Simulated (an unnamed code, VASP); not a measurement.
# SiO2 (P4_2/mnm) in two plane-wave programs

One calculation is typed for both programs; each brings its own data sets. How far apart do they land? Of the first pair: The structure shown is the start of the unnamed-code relaxation below; VASP solves that cell, so the two are compared at the walk's first step.

Program: the unnamed code. Level of theory: plane waves, with VASP 6.6.1 beside it; HSE06. Results are calculated unless marked as measured.

### 1. The starting structure

The structure is tetragonal, space group P4_2/mnm (No. 136). The conventional cell has a = 4.185 Å, b = 4.185 Å, c = 2.668 Å, α = 90.00°, β = 90.00°, γ = 90.00°. Si has 6 O at 1.76 to 1.81 Å nearest. Nearest to O lie 3 Si at 1.76 to 1.81 Å. Farther neighbours and most contacts between anions are not listed.

### 2. The unnamed code: relaxation, HSE06

The unnamed code runs on its PAW soft_1 files.

The two programs are compared at the cell with which this relaxation starts, whose forces are those of its first step.

Contents of input.yaml:

```yaml
crystal:
  lattice:
    - [0.0, 4.18479536, 2.66840475]
    - [4.18479536, 0.0, 2.66840475]
    - [4.18479536, 4.18479536, 0.0]
  atoms:
    - { symbol: Si, position: [0.0, 0.0, 0.0] }
    - { symbol: Si, position: [0.5, 0.5, 0.5] }
    - { symbol: Si, position: [0.25, 0.25, 0.25] }
    - { symbol: Si, position: [0.75, 0.75, 0.75] }
    - { symbol: O, position: [0.0, 0.0, 0.306103] }
    - { symbol: O, position: [0.5, 0.5, 0.806103] }
    - { symbol: O, position: [0.0, 0.0, 0.693897] }
    - { symbol: O, position: [0.5, 0.5, 0.193897] }
    - { symbol: O, position: [0.056103, 0.443897, 0.75] }
    - { symbol: O, position: [0.556103, 0.943897, 0.25] }
    - { symbol: O, position: [0.443897, 0.056103, 0.75] }
    - { symbol: O, position: [0.943897, 0.556103, 0.25] }
basis:
  ecutwfc: 420.0
  ecutrho_ratio: 4
  xc_grid: 2
  fft_grid_basis: typed
  precision: f64
kpoints:
  mp_grid: { grid: [2, 2, 2] }
hamiltonian:
  xc: hse06
  pseudopotentials:
    kind: paw
    paw: { folder: soft_1, O: "soft_1/O.paw", Si: "soft_1/Si.paw" }
scf:
  max_iter: 60
  occupations: { method: fixed }
relax:
  f_tol: 0.03
  max_steps: 40
  escape_saddle: false
output:
  forces: true
checkpoint:
  write: "../host.hrelax.run"
  compress: false
  write_wavefunctions: true
  write_every: 100000
```

Run with:

```sh
dft run input.yaml --threads 8 --pin off --max-ram 18841MiB --backend cpu --events-out ev --progress --plain --runs-dir out
```

Numbers of over 12 decimals in the logs are rounded to 6 here.

Output:

```text
exact exchange: scf.exx.singularity resolves to wigner_seitz, which cuts the screened interaction at the faces of the exchange supercell's Wigner-Seitz cell, so that each pair interacts once, at the shortest of its separations (the periodic images that this leaves out come, for a point-like exchange hole, to about 0.012 eV on a filled level). The cut falls within the interaction's reach, and what an exchange supercel [...]
Engine: dft, aarch64-unknown-linux-gnu
Pseudopotentials: kind: paw
Pseudopotential: Si, paw, valence charge 4, recommended cutoff 420 eV (normal), soft_1/Si.paw
Pseudopotential: O, paw, valence charge 6, recommended cutoff 420 eV (normal), soft_1/O.paw
Functional definition: HSE06
  parameter a = 0.25
  parameter omega = 0.11/bohr
  exchange = pbe_x - a*pbe_x_sr(omega) + a*exact_x_sr(omega)
  correlation = pbe_c
davidson cushion auto → on  (no smearing: the cushion is to keep the highest requested band from converging to the state above it; pin scf.eigensolver.cushion to override)
Crystal: 12 atoms, lattice volume = 93.461 Å³
Basis set: ecut = 420 eV, 1833 PW (Γ), exchange–correlation on 72×72×80 points (8 copies of the dense FFT grid, shifted against one another)
Bands: 44, of which v1, the nominal top of the filled ones, is band 32 counted from 1 (31 counted from 0)
Symmetry: 32 space group operations
Space group: P42/mnm (ITA 136), of the structure as read, at distance tolerance 4.5e-5 Å
k-points: 4 of 8
Non-local potential: Si, projectors of the file, l = 0: 2, l = 1: 2, l = 2: 1
Non-local potential: O, projectors of the file, l = 0: 2, l = 1: 2, l = 2: 1
PAW form: soft (Blöchl's): semilocal exchange-correlation on the pseudo side does not see the compensation charge
PAW frozen core: Si, regenerated for the run's functional, and the local potential with it (the file was generated under x = pbe(κ = 0.804, μ = 0.219515), c = pbe(β = 0.066725))
PAW frozen core: O, regenerated for the run's functional, and the local potential with it (the file was generated under x = pbe(κ = 0.804, μ = 0.219515), c = pbe(β = 0.066725))
PAW one-centre angular grid: Si, 110 points (default); XC on 64 Gauss nodes
PAW one-centre angular grid: O, 110 points (default); XC on 96 Gauss nodes
Initial density: superposition of atomic densities (chi_scale 0.1, normalization cell, long waves kept (reshape's long-wave potential 0.00 eV rms))
Initial wavefunctions: pseudopotential atomic-orbital guess
Functional: x = pbe(κ = 0.804, μ = 0.219515), c = pbe(β = 0.066725), warm-up for x = pbe(κ = 0.804, μ = 0.219515) + 0.25 (exact − pbe) at short range (hse, ω = 0.207870 Å⁻¹), c = pbe(β = 0.066725); HSE06 as pw.x's `hse` composes it (authors' and Libxc's form: `xc: wpbeh`)
SCF iter   1: F=—  HF=-7098.322061 eV  |F-HF|=—  |Δ(HF+E_count)|=         —  Δρ=1.50e-1  dr2=1.68e1  ethr=1.00e-1  ⟨swp⟩=4.8  Hψ=611  notcnv=0
preconditioner: auto → none  [insulator: Δε(μ)=6.701 eV  Ē_g=19.709 eV  n_scr=18 (ndim 8)  ℏωp=30.7 eV  f_vac=0.000]
iter 2 solved again at ethr=2.24e-3 eV; its pass at ethr=2.63e-2 eV (dr2=1.43e0 eV) is discarded
SCF iter   2: F=—  HF=-7094.120431 eV  |F-HF|=—  |Δ(HF+E_count)|=    4.20e0  Δρ=6.51e-2  dr2=1.43e0  ethr=2.24e-3  ⟨swp⟩=5.5  Hψ=908  notcnv=0
SCF iter   3: F=—  HF=-7093.834490 eV  |F-HF|=—  |Δ(HF+E_count)|=   2.86e-1  Δρ=2.41e-2  dr2=1.81e-1  ethr=2.23e-3  ⟨swp⟩=3.0  Hψ=418  notcnv=0
SCF iter   4: F=—  HF=-7093.906956 eV  |F-HF|=—  |Δ(HF+E_count)|=   7.25e-2  Δρ=2.82e-3  dr2=6.42e-3  ethr=2.83e-4  ⟨swp⟩=3.5  Hψ=432  notcnv=0  defer=1
SCF iter   5: F=—  HF=-7093.905953 eV  |F-HF|=—  |Δ(HF+E_count)|=   1.00e-3  Δρ=2.60e-4  dr2=2.71e-5  ethr=1.00e-5  ⟨swp⟩=5.2  Hψ=517  notcnv=0
SCF iter   6: F=—  HF=-7093.905970 eV  |F-HF|=—  |Δ(HF+E_count)|=   1.69e-5  Δρ=4.09e-5  dr2=1.26e-6  ethr=4.23e-8  ⟨swp⟩=5.2  Hψ=647  notcnv=0
SCF iter   7: F=-7093.905969 eV  HF=-7093.905969 eV  |F-HF|=3.14e-9  |Δ(HF+E_count)|=   5.20e-7  Δρ=7.76e-6  dr2=2.50e-8  ethr=1.97e-9  ⟨swp⟩=4.0  Hψ=540  notcnv=0
[...]
SCF iter   1: F=—  HF=-7095.584449 eV  |F-HF|=—  |Δ(HF+E_count)|=         —  Δρ=1.86e-5  dr2=1.53e-7  ethr=3.03e-8  ⟨swp⟩=3.0  Hψ=457  notcnv=0
preconditioner: auto → none  [insulator: Δε(μ)=7.691 eV  Ē_g=21.491 eV  n_scr=18 (ndim 8)  ℏωp=30.7 eV  f_vac=0.000]
SCF iter   2: F=-7095.584449 eV  HF=-7095.584449 eV  |F-HF|=2.54e-9  |Δ(HF+E_count)|=  8.09e-11  Δρ=8.91e-6  dr2=2.30e-8  ethr=1.90e-10  ⟨swp⟩=4.8  Hψ=507  notcnv=0
SCF 5 converged in 2 iterations: F = -7095.584449 eV  dr2 = 2.30e-8
  Residual-converged pass: ⟨swp⟩=2.8  Hψ=349  notcnv=0  max |occ|·‖R‖ = 6.5e-6 eV (tolerance 6.7e-6 eV)  dr2=2.34e-8  dr2_onsite=5.78e-10  max |Δocc| = 0.0e0
hybrid outer 2: dexx = +8.013e-8 eV, tail = 4.97e-8 eV, Δε = 2.35e-4 eV (about 2.65e-5 eV left of the loop's levels), ΔF = 1.74e-3 eV/Å (tail 7.44e-4)
relax step   2: F+E_penalty+E_count = -7095.58444906 eV  Δ(F+E_penalty+E_count) = -1.059e-3 eV  max|allowed force component| = 6.207e-2 eV/Å  Δτ_max = 0.0012 Å  (8 SCF iters, accepted)
[...]
SCF iter   3: F=—  HF=-7095.585505 eV  |F-HF|=—  |Δ(HF+E_count)|=   3.31e-3  Δρ=4.47e-4  dr2=1.92e-4  ethr=2.21e-8  ⟨swp⟩=5.2  Hψ=747  notcnv=0  defer=1
SCF iter   4: F=—  HF=-7095.585413 eV  |F-HF|=—  |Δ(HF+E_count)|=   9.21e-5  Δρ=1.48e-4  dr2=1.61e-5  ethr=2.21e-8  ⟨swp⟩=4.2  Hψ=609  notcnv=0
SCF iter   5: F=—  HF=-7095.585446 eV  |F-HF|=—  |Δ(HF+E_count)|=   3.34e-5  Δρ=7.88e-5  dr2=3.84e-6  ethr=1.81e-8  ⟨swp⟩=4.2  Hψ=514  notcnv=0
iter 6 solved again at ethr=5.67e-11 eV; its pass at ethr=5.62e-9 eV (dr2=3.63e-8 eV) is discarded
SCF iter   6: F=-7095.585445 eV  HF=-7095.585445 eV  |F-HF|=5.75e-9  |Δ(HF+E_count)|=   1.56e-6  Δρ=1.23e-5  dr2=2.82e-7  ethr=5.67e-11  ⟨swp⟩=4.8  Hψ=1045  notcnv=0
eigensolver tolerance schedule: the retry pair's looser diagonalisation over-reported the residual by 0.12 of it (diagonalisation noise at 0.12 of the residual, at the tolerance the schedule requests for it); recorded, not acted on — ethr = c·dr2/N_el stays at c = 1.0e-1
SCF 6 stopped early in 6 iterations: F = -7095.585445 eV  dr2 = 2.82e-7
  Residual-converged pass: ⟨swp⟩=2.0  Hψ=315  notcnv=0  max |occ|·‖R‖ = 6.5e-6 eV (tolerance 6.7e-6 eV)  dr2=2.81e-7  dr2_onsite=2.13e-9  max |Δocc| = 0.0e0
  greatest PAW one-centre occupation: 0.862 electrons in one spin orbital (limit 2), on the O atom at site 5 (counted from 0), in its partial waves of l = 0
hybrid outer 1: dexx = +3.635e-3 eV, tail = 1.79e-5 eV
Exchange kernel: α = 0.2500, screened, ω = 0.2079 Å⁻¹, Wigner–Seitz truncation, v(0) = 868.3704 eV·Å³, q-mesh 2×2×2, nearest image of the exchange supercell L = 9.93 Å, pair-density grid 27×27×30, without the augmentation charges, whose exchange is taken in its separable form by FFT convolution over the k-point mesh (the finest that the files' search goes to), smooth part of the exact exchange by density-matrix convolution
Frozen-core exchange: fock
SCF iter   1: F=—  HF=-7095.585349 eV  |F-HF|=—  |Δ(HF+E_count)|=         —  Δρ=4.76e-5  dr2=9.92e-7  ethr=1.40e-7  ⟨swp⟩=3.0  Hψ=455  notcnv=0
preconditioner: auto → none  [insulator: Δε(μ)=7.709 eV  Ē_g=21.493 eV  n_scr=18 (ndim 8)  ℏωp=30.7 eV  f_vac=0.000]
SCF iter   2: F=-7095.585349 eV  HF=-7095.585349 eV  |F-HF|=2.73e-11  |Δ(HF+E_count)|=   1.24e-7  Δρ=1.47e-5  dr2=7.01e-8  ethr=1.33e-9  ⟨swp⟩=4.5  Hψ=501  notcnv=0  defer=2
SCF 7 converged in 2 iterations: F = -7095.585349 eV  dr2 = 7.01e-8
  Residual-converged pass: ⟨swp⟩=3.0  Hψ=452  notcnv=0  max |occ|·‖R‖ = 6.3e-6 eV (tolerance 6.7e-6 eV)  dr2=7.26e-8  dr2_onsite=5.06e-9  max |Δocc| = 0.0e0
hybrid outer 2: dexx = +3.629e-7 eV, tail = 1.62e-7 eV, Δε = 5.74e-4 eV (about 5.41e-5 eV left of the loop's levels), ΔF = 4.05e-3 eV/Å (tail 1.70e-3)
relax step   3: F+E_penalty+E_count = -7095.58534953 eV  Δ(F+E_penalty+E_count) = -9.005e-4 eV  max|allowed force component| = 4.518e-4 eV/Å  Δτ_max = 0.0026 Å  (8 SCF iters, accepted)
hybrid SCF converged: 2 outer / 8 inner (+0 warm-up), last move |dexx| = 3.63e-7 eV, tail = 1.62e-7 eV
Stability not checked: this state was not tested for a lower state beside it, because the functional holds exact exchange (a hybrid, or Hartree-Fock), whose exchange loop this test does not read (fock_operator; see scf.lower_state_search)
Free energy (F): -7095.585350 eV
Frozen-core exchange: fock
Harris-Foulkes:  -7095.585350 eV  (|F-HF|=2.73e-11)
Internal energy: -7095.585350 eV  (E = F + TS)
E sigma→0 (E₀):  -7095.585350 eV
Fermi energy:    9.103353 eV
--- Per-component energies (eV) ---
  E_band       = 8.966809
  E_kinetic    = 1584.405544
  E_local      = -2413.067392  (includes V_loc(G=0)·N_el)
  E_nonlocal   = 487.459833
  E_hartree    = 888.995614
  E_xc         = -652.784073
  E_vxc        = -751.135047  (∫ρ·V_xc dr)
  E_exx        = -185.606844  (= α·E_x^exact, valence–valence)
  E_paw        = -3331.387658  (= ΣΔE_a)
  E_vpaw       = -305.477428  (= ΣTr[D̂ρ^β])
  E_aug_tail   = 0.006275  (compensation charges beyond the density's cutoff)
  E_ewald      = -3473.156904
  E_core_change = -0.449744  (= ΣΔE_core)
  E_smearing   = -0.000000  (= −TS)
  E_closure    = -0.000001  (closes the sum)
  Σ components = -7095.585350   (vs F -7095.585350, Δ=0.00e0)
--- Forces (eV/Å), atoms counted from 1 ---
  atom   1  Si     0.00000000     0.00000000     0.00000000
  atom   2  Si     0.00000000     0.00000000     0.00000000
  atom   3  Si     0.00000000    -0.00000000     0.00000000
  atom   4  Si     0.00000000    -0.00000000    -0.00000000
  atom   5  O     -0.00045180    -0.00045180     0.00000000
  atom   6  O     -0.00045180    -0.00045180     0.00000000
  atom   7  O      0.00045180     0.00045180    -0.00000000
  atom   8  O      0.00045180     0.00045180    -0.00000000
  atom   9  O      0.00045180    -0.00045180     0.00000000
  atom  10  O      0.00045180    -0.00045180     0.00000000
  atom  11  O     -0.00045180     0.00045180     0.00000000
  atom  12  O     -0.00045180     0.00045180     0.00000000
  max |Σ_I F_I| component: 5.99e-18 eV/Å
--- Band table (eV) ---
  k-point 0: bands = [... 28 lower, 7.4544, 8.2860, 8.2860, 9.1034, 16.8121, 17.8332, 18.4826, 18.4826, ... 4 higher]
  k-point 1: bands = [... 28 lower, 7.4132, 7.4132, 8.1497, 8.1497, 19.2632, 19.2632, 20.7823, 20.7823, ... 4 higher]
  k-point 2: bands = [... 28 lower, 7.2593, 7.2593, 8.0159, 8.0159, 19.0058, 19.0058, 20.1349, 20.1349, ... 4 higher]
  k-point 3: bands = [... 28 lower, 6.4454, 6.4454, 6.6999, 6.6999, 18.6728, 18.6728, 20.5001, 20.5001, ... 4 higher]
  guard bands above this table: 4 of the run's 44 bands. The solve was not asked for them (output.publish_guard_bands: true or output.eigenvalues: true publishes all)
--- Relaxed structure (3 steps of the walk, 3 accepted, 0 SCFs on fresh bases) ---
  F+E_penalty+E_count = -7095.58534953 eV   max|allowed force component| = 4.518e-4 eV/Å
  atoms:
    - { symbol: Si, position: [0, 0, 0] }
    - { symbol: Si, position: [0.5, 0.5, 0.5] }
    - { symbol: Si, position: [0.25, 0.25, 0.25] }
    - { symbol: Si, position: [0.75, 0.75, 0.75] }
    - { symbol: O, position: [0, 0, 0.306757] }
    - { symbol: O, position: [0.5, 0.5, 0.806757] }
    - { symbol: O, position: [0, 0, 0.693243] }
    - { symbol: O, position: [0.5, 0.5, 0.193243] }
    - { symbol: O, position: [0.056757, 0.443243, 0.750000] }
    - { symbol: O, position: [0.556757, 0.943243, 0.25] }
    - { symbol: O, position: [0.443243, 0.056757, 0.750000] }
    - { symbol: O, position: [0.943243, 0.556757, 0.25] }
```

Run time: 5.8 s. Hardware: 8 threads of Arm Neoverse V1, shared host; peak memory 0.64 GiB.

(Part 1 of 2 ends here.)

[Lines on the potential files, build, host, timing and source positions are cut from VASP's logs without a mark.]

[Logs are printed without paths, hosts, clocks, repeated set-up lines and the standing remarks that a program may print on its own settings, such as how far it seeks lower states.]

[Hosts, paths, dates, database ids (printed as entryN), source tags and the programs' standing remarks are cut or masked in the printed files.]

[VASP runs that did not converge can be left out without a line of their own.]
